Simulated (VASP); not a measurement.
Calculation: PBEsol GGA with spin-orbit coupling, VASP's PBE PAW potentials (set 64) (plane waves; VASP).

Input for VASP

**POSCAR**
```
SnSe
1.0
  2.0877120000  -5.8896990000   0.0000000000
  2.0877120000   5.8896990000   0.0000000000
  0.0000000000   0.0000000000   4.1649430000
Sn Se
2 2
Cartesian
  2.0877120000   4.3735726834   1.0412357500
  2.0877120000  -4.3735726834   3.1237072500
  2.0877120000   1.7283910685   1.0412357500
  2.0877120000  -1.7283910685   3.1237072500
```

INCAR:
```
# general
SYSTEM        = SnSe
PREC          = Accurate
ENCUT         = 300
LREAL         = .FALSE.   # projection in real space or not
LASPH         = .TRUE.

# electronic loop
EDIFF         = 1E-6
NELM          = 100   # most electronic steps
ALGO          = Normal
LMAXMIX       = 4   # l cut-off of mixed one-centre charges

# smearing
ISMEAR        = -1
SIGMA         = 0.02   # width (eV)

# functional
GGA           = PS
GGA_COMPAT    = .FALSE.

# spin
MAGMOM        = 12*0.0
LSORBIT       = .TRUE.
LNONCOLLINEAR = .TRUE.

# ions
ISIF          = 2   # forces and stress, cell fixed

# output
LWAVE         = .FALSE.
LCHARG        = .FALSE.
LORBIT        = 11   # lm-projected
```

File KPOINTS:
```
Automatic mesh
0
Gamma
5 5 5
0 0 0
```

POTCAR, in this order: Sn_d Se (PBE.64 set). Program: vasp_ncl.

At this cut-off the stress carries a Pulay error, which pulls relaxed volumes low.

Problem. What does the run give for the energy per atom (σ→0), pressure, largest force?

Solution. 
```yaml
energy per atom (σ→0): -4.500 eV/atom
pressure: 1.73 GPa
largest_force: 0.528 eV/Å
```

File OSZICAR:
```
...
DAV:   7    -0.180019541990E+02    0.13900E-01   -0.22388E-01  3456   0.256E+00    0.130E+00
DAV:   8    -0.179994061005E+02    0.25481E-02   -0.13623E-02  3152   0.105E+00    0.661E-01
DAV:   9    -0.179994810322E+02   -0.74932E-04   -0.32508E-03  3456   0.400E-01    0.107E-01
DAV:  10    -0.179993828000E+02    0.98232E-04   -0.82038E-04  3560   0.262E-01    0.504E-02
DAV:  11    -0.179993898869E+02   -0.70869E-05   -0.13184E-04  2928   0.833E-02    0.148E-02
DAV:  12    -0.179993914632E+02   -0.15763E-05   -0.12322E-05  3496   0.251E-02    0.826E-03
DAV:  13    -0.179993911139E+02    0.34932E-06   -0.80013E-07  1880   0.560E-03
   1 F= -.17999391E+02 E0= -.17999390E+02  d E =-.230720E-05  mag=     0.0000    -0.0000    -0.0000
```

The structure comes from a computed database's SnSe entry (Cmcm); how it stands against other phases isn't given here. The cell was not relaxed at this level. The run is one of a series of settings (GGA_COMPAT = .FALSE., LNONCOLLINEAR = .TRUE., LSORBIT = .TRUE., MAGMOM = 0.0 0.0 0.0 0.0 0.0 0.0 0.0 0.0 0.0 0.0 0.0 0.0, program vasp_ncl against the base run), some of them coarse on purpose.
